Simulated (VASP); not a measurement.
# NaAu2 (P1) in VASP: further runs

One crystal, NaAu2, is run at these levels: PBE; tasks: single point.

Program: VASP 6.6.1. These are calculated values, not measurements. Logs are shortened: lines on timing, memory, paths and dates and some standing lists are left out, and cuts for length are marked.

## 1. Starting point

The typed cell holds 6 atoms: a = 5.570 Å, b = 5.575 Å, c = 5.567 Å, α = 59.89°, β = 60.51°, γ = 59.63°.

The cell was built by a generator and needn't be a form met in nature.

## 2. Single point, PBE

Input file INCAR:

```
SYSTEM = NaAu2
ALGO = Normal ; EDIFF = 1E-6
ENCUT = 520 ; GGA = PE
ISIF = 2 ; ISMEAR = -1
LASPH = .True. ; LCHARG = .False.
LREAL = .False. ; LWAVE = .False.
NBANDS = 38 ; NELM = 100
PREC = Accurate ; SIGMA = 0.1
```

Input file KPOINTS:

```
k-points
0
Gamma
  3 3 3
  0 0 0
```

Input file POSCAR:

```
NaAu2
1.0
   -0.0037780000      3.9108020000      3.9664600000
    3.9336500000      0.0120820000      3.9506000000
    3.9554380000      3.9167300000     -0.0097060000
Na Au
2 4
Direct
    1.0019763664      1.0045667258     -0.0170528356
    0.2396502040      0.2372880967      0.2476100186
    0.5933752519      0.6344916409      0.6270222737
    0.1364958467      0.6299293043      0.6188981533
    0.6245747534      0.6252934660      0.1257102250
    0.6209163370      0.1495896287      0.6175150714
```

Potentials or basis: VASP PAW PBE potentials, release 64 (Na_pv, Au).

Launch:

```
cat potpaw_PBE.64/Na_pv/POTCAR potpaw_PBE.64/Au/POTCAR > POTCAR
mpirun -np 1 vasp_std > vasp.out
```

OUTCAR:

```text
SYSTEM = NaAu2
   EDIFF = 1E-6
   ENCUT = 520
   GGA = PE
   ISIF = 2
   ISMEAR = -1
   LASPH = .True.
   LREAL = .False.
   NELM = 100
   PREC = Accurate

 ion  position               nearest neighbor table
   1  0.002  0.005  0.983-   3 3.14   6 3.19   4 3.19
   2  0.240  0.237  0.248-   4 3.14   3 3.15   6 3.17   5 3.19   5 3.19
   3  0.593  0.634  0.627-   4 2.58   6 2.66   5 2.73   5 2.84   6 2.93   4 2.99   1 3.14   2 3.15

   4  0.136  0.630  0.619-   3 2.58   6 2.67   5 2.75   5 2.86   6 2.87   3 2.99   2 3.14   1 3.19

   5  0.625  0.625  0.126-   6 2.69   3 2.73   4 2.75   3 2.84   4 2.86   6 2.87   2 3.19   2 3.19

   6  0.621  0.150  0.618-   3 2.66   4 2.67   5 2.69   4 2.87   5 2.87   3 2.93   2 3.17   1 3.19

  LATTYP: Found a triclinic cell.
 ALAT       =     5.5410836876
 B/A-ratio  =     1.4244376007
 C/A-ratio  =     1.0052556520
 COS(alpha) =     0.0013827340
 COS(beta)  =     0.4965144206
 COS(gamma) =     0.7089862976

  Lattice vectors:

 A1 = (  -3.9374280000,   3.8987200000,   0.0158600000)
 A2 = (  -7.8928660000,  -0.0180100000,   0.0255660000)
 A3 = (  -0.0037780000,   3.9108020000,   3.9664600000)

Analysis of symmetry for initial positions (statically):
=====================================================================
 Subroutine PRICEL returns:
 Original cell was already a primitive cell.

 Routine SETGRP: Setting up the symmetry group for a
 triclinic supercell.

 Subroutine GETGRP returns: Found  1 space group operations
 (whereof  1 operations were pure point group operations)
 out of a pool of  2 trial point group operations.

The static configuration has the point symmetry C_1 .

Analysis of symmetry for dynamics (positions and initial velocities):
=====================================================================
 Subroutine PRICEL returns:
 Original cell was already a primitive cell.

 Routine SETGRP: Setting up the symmetry group for a
 triclinic supercell.

 Subroutine GETGRP returns: Found  1 space group operations
 (whereof  1 operations were pure point group operations)
 out of a pool of  2 trial point group operations.

The dynamic configuration has the point symmetry C_1 .

 Subroutine INISYM returns: Found  1 space group operations
 (whereof  1 operations are pure point group operations),
 and found     1 'primitive' translations

----------------------------------------------------------------------------------------

                                     Primitive cell

  volume of cell :     122.2412

  direct lattice vectors                    reciprocal lattice vectors
    -0.003778000  3.910802000  3.966460000    -0.126582104  0.128144446  0.125647105
     3.933650000  0.012082000  3.950600000     0.127399834 -0.128345005  0.126665394
     3.955438000  3.916730000 -0.009706000     0.125997529  0.127760430 -0.125847664

  length of vectors
     5.570205695  5.575032615  5.566539129     0.219616081  0.220787862  0.219170571

  position of ions in fractional coordinates (direct lattice)
     0.001976366  0.004566726  0.982947164
     0.239650204  0.237288097  0.247610019
     0.593375252  0.634491641  0.627022274
     0.136495847  0.629929304  0.618898153
     0.624574753  0.625293466  0.125710225
     0.620916337  0.149589629  0.617515071

  ion indices of the primitive-cell ions
   primitive index   ion index
                 1           1
                 2           2
                 3           3
                 4           4
                 5           5
                 6           6

----------------------------------------------------------------------------------------

 KPOINTS: k-points

Automatic generation of k-mesh.
 Grid dimensions read from file:
 generate k-points for:    3    3    3

 Generating k-lattice:

  Cartesian coordinates                     Fractional coordinates (reciprocal lattice)
    -0.042194035  0.042714815  0.041882368     0.333333333  0.000000000  0.000000000
     0.042466611 -0.042781668  0.042221798     0.000000000  0.333333333  0.000000000
     0.041999176  0.042586810 -0.041949221     0.000000000  0.000000000  0.333333333

  Length of vectors
     0.073205360  0.073595954  0.073056857

  Shift w.r.t. Gamma in fractional coordinates (k-lattice)
     0.000000000  0.000000000  0.000000000

 Subroutine IBZKPT returns following result:
 ===========================================

 Found     14 irreducible k-points:

 Following reciprocal coordinates:
            Coordinates               Weight
  0.000000  0.000000  0.000000      1.000000
  0.333333 -0.000000 -0.000000      2.000000
  0.000000  0.333333  0.000000      2.000000
  0.333333  0.333333  0.000000      2.000000
 -0.333333  0.333333  0.000000      2.000000
  0.000000 -0.000000  0.333333      2.000000
  0.333333 -0.000000  0.333333      2.000000
 -0.333333  0.000000  0.333333      2.000000
 -0.000000  0.333333  0.333333      2.000000
  0.333333  0.333333  0.333333      2.000000
 -0.333333  0.333333  0.333333      2.000000
  0.000000 -0.333333  0.333333      2.000000
  0.333333 -0.333333  0.333333      2.000000
 -0.333333 -0.333333  0.333333      2.000000
   k-points           NKPTS =     14   k-points in BZ     NKDIM =     14   number of bands    NBANDS=     38
   number of dos      NEDOS =    301   number of ions     NIONS =      6
   total plane-waves  NPLWV =  74088
   dimension x,y,z NGX =    42 NGY =   42 NGZ =   42
   dimension x,y,z NGXF=    84 NGYF=   84 NGZF=   84
   ions per type =               2   4
   NGX,Y,Z   is equivalent  to a cutoff of  12.54, 12.52, 12.54 a.u.
   NGXF,Y,Z  is equivalent  to a cutoff of  25.07, 25.05, 25.09 a.u.
 SYSTEM =  NaAu2
   PREC   = accura    normal or accurate (medium, high low for compatibility)
   ISTART =      0    job   : 0-new  1-cont  2-samecut
   ICHARG =      2    charge: 1-file 2-atom 10-const
   ISPIN  =      1    spin polarized calculation?
   LNONCOLLINEAR =      F non collinear calculations
   LSORBIT =      F    spin-orbit coupling
   LASPH  =      T    aspherical Exc in radial PAW
   ENCUT  =  520.0 eV  38.22 Ry    6.18 a.u.  10.36 10.37 10.35*2*pi/ulx,y,z
   NELM   =    100;   NELMIN=  2; NELMDL= -5     # of ELM steps
   EDIFF  = 0.1E-05   stopping-criterion for ELM
   LREAL  =      F    real-space projection
   EDIFFG = 0.1E-04   stopping-criterion for IOM
   NSW    =      0    number of steps for IOM
   IBRION =     -1    ionic relax: 0-MD 1-quasi-New 2-CG
   NFREE  =      0    steps in history (QN), initial steepest desc. (CG)
   ISIF   =      2    stress and relaxation
   ISYM   =      2    0-nonsym 1-usesym 2-fastsym
   POTIM  = 0.5000    time-step for ionic-motion
   TEBEG  =    0.0;   TEEND  =   0.0 temperature during run
   PSTRESS=    0.0 pullay stress
   NELECT =      58.0000    total number of electrons
   NUPDOWN=      -1.0000    fix difference up-down
   EMIN   =  10.00;   EMAX   =-10.00  energy-range for DOS
   EFERMI =   0.00;   METHOD = LEGACY
   ISMEAR =    -1;   SIGMA  =   0.10  broadening in eV -4-tet -1-fermi 0-gaus
   EFERMI_NEDOS =   21; number of points for ismear=-14 and -15
   IALGO  =     38    algorithm
   IMIX   =      4    mixing-type and parameters
     AMIX     =   0.40;   BMIX     =  1.00
     AMIX_MAG =   1.60;   BMIX_MAG =  1.00
  volume/ion in A,a.u.               =      20.37       137.49
  Fermi-wavevector in a.u.,A,eV,Ry     =   1.276865  2.412925 22.182719  1.630384
  Thomas-Fermi vector in A             =   2.409497
   LORBIT       =      0    0 simple, 1 ext, 2 COOP (PROOUT), +10 PAW based schemes
   GGA     = PE    functional components
   LHFCALC =     F    Hartree Fock is set to
   AEXX    =    0.0000 exact exchange contribution
   IVDW    =     0    specifies the selected vdW correction
   LEPSILON=     F    determine dielectric tensor
   LRPA    =     F    only Hartree local field effects (RPA)
 non-spin polarized calculation
  energy-cutoff  :      520.00
  volume of cell :      122.24
 maximum number of plane-waves:      3303
 NGX is ok and might be reduce to    42
   NGX = 21   NGY = 21   NGZ = 21

 number of electron      58.0000001 magnetization

 Free energy of the ion-electron system (eV)
  ---------------------------------------------------
  ext. energy  EPLUGINS =         0.00000000
  ---------------------------------------------------
  free energy    TOTEN  =       -16.99420712 eV

  energy without entropy =      -16.84016656  energy(sigma->0) =      -16.91718684

 E-fermi :   6.1404     XC(G=0): -10.3590

 val. band max:        6.1346765991   @ k =  -0.0000   0.3333   0.3333
 cond. band min:       6.1587285184   @ k =   0.3333  -0.0000   0.3333
 fundamental gap:      0.0240519193
 Fermi energy:         6.1404115172

 k-point     1 :       0.0000    0.0000    0.0000
  band No.  band energies     occupation
      1     -18.5913      2.00000
      2     -18.5828      2.00000
      3     -18.5763      2.00000
      4     -18.5577      2.00000
      5     -18.5571      2.00000
      6     -18.5562      2.00000
[... 30 lines left out ...]
     37      10.8794      0.00000
     38      12.5527      0.00000

 k-point     2 :       0.3333   -0.0000   -0.0000
  band No.  band energies     occupation
      1     -18.5927      2.00000
      2     -18.5829      2.00000
      3     -18.5780      2.00000
      4     -18.5582      2.00000
      5     -18.5560      2.00000
      6     -18.5543      2.00000
[... 30 lines left out ...]
     37      11.8597      0.00000
     38      14.2519      0.00000

 k-point     3 :       0.0000    0.3333    0.0000
  band No.  band energies     occupation
      1     -18.5929      2.00000
      2     -18.5830      2.00000
      3     -18.5776      2.00000
      4     -18.5599      2.00000
      5     -18.5556      2.00000
      6     -18.5531      2.00000
[... 30 lines left out ...]
     37      11.8646      0.00000
[... 371 lines left out ...]
 k-point    13 :       0.3333   -0.3333    0.3333
  band No.  band energies     occupation
      1     -18.5935      2.00000
      2     -18.5855      2.00000
      3     -18.5746      2.00000
      4     -18.5646      2.00000
      5     -18.5547      2.00000
      6     -18.5497      2.00000
[... 30 lines left out ...]
     37      13.9032      0.00000
     38      13.9957      0.00000

 k-point    14 :      -0.3333   -0.3333    0.3333
  band No.  band energies     occupation
      1     -18.5949      2.00000
      2     -18.5805      2.00000
      3     -18.5782      2.00000
      4     -18.5649      2.00000
      5     -18.5540      2.00000
      6     -18.5501      2.00000
[... 30 lines left out ...]
     37      13.7030      0.00000
     38      13.7619      0.00000

------------------------ aborting loop because EDIFF is reached ----------------------------------------

  FORCE on cell =-STRESS in cart. coord.  units (eV):
  Direction    XX          YY          ZZ          XY          YZ          ZX
  --------------------------------------------------------------------------------------
  -------------------------------------------------------------------------------------
  Total        2.7876887      3.0423089      3.2620729     -0.0567446      0.6127755      0.1980294
  in kB       36.5373615     39.8745892     42.7549672     -0.7437341      8.0314566      2.5955088
  external PRESSURE =      39.7223060 kB  Pullay stress =       0.0000000 kB

 VOLUME and BASIS-vectors are now :
 -----------------------------------------------------------------------------
  energy-cutoff  :      520.00
  volume of cell :      122.24
      direct lattice vectors                 reciprocal lattice vectors
    -0.003778000  3.910802000  3.966460000    -0.126582104  0.128144446  0.125647105
     3.933650000  0.012082000  3.950600000     0.127399834 -0.128345005  0.126665394
     3.955438000  3.916730000 -0.009706000     0.125997529  0.127760430 -0.125847664

 POSITION                                       TOTAL-FORCE (eV/Angst)
 -----------------------------------------------------------------------------------
      3.90594      3.85772      0.01634         0.129025      0.048722     -0.067122
      1.91191      1.90991      1.88559         0.122007      0.015752      0.178683
      4.97377      4.78412      4.85414         1.006996      1.500766      1.791591
      4.92542      2.96548      3.02400         0.911342     -1.633726     -1.424847
      2.95457      2.94252      4.94641        -0.775680     -0.871213      0.717486
      3.02863      4.84873      3.04781        -1.393690      0.939700     -1.195792
 -----------------------------------------------------------------------------------
    total drift:                               -0.000388     -0.000292     -0.000101

  FREE ENERGIE OF THE ION-ELECTRON SYSTEM (eV)
  ---------------------------------------------------
  free  energy   TOTEN  =       -16.9942071248 eV

  energy  without entropy=      -16.8401665587  energy(sigma->0) =      -16.91718684
```

It took 64 s on 1 thread of Intel Xeon Platinum 8259CL at 2.50GHz (Skylake/Cascade Lake), shared host; peak memory 0.27 GiB.

What came out:

```yaml
Free_energy: -16.9942 eV
Pressure: 4.0 GPa
Largest_force: 2.545 eV/Å
Band_gap_on_the_k_mesh: none (metal or under the smearing width)
```

Forces on the atoms (eV/Å):
```
Na   0.129  0.049 -0.067
Na   0.122  0.016  0.179
Au   1.007  1.501  1.792
Au   0.911 -1.634 -1.425
Au  -0.776 -0.871  0.717
Au  -1.394  0.940 -1.196
```

Caveat: the k mesh is coarse (spacing up to 0.46 Å⁻¹), so the values aren't converged; forces of over 1 eV/Å show positions far from the minimum, so gaps and moduli don't describe the material at rest. The run has no spin-orbit coupling, so splittings on Au are missing.

[end of part 1 of 2]
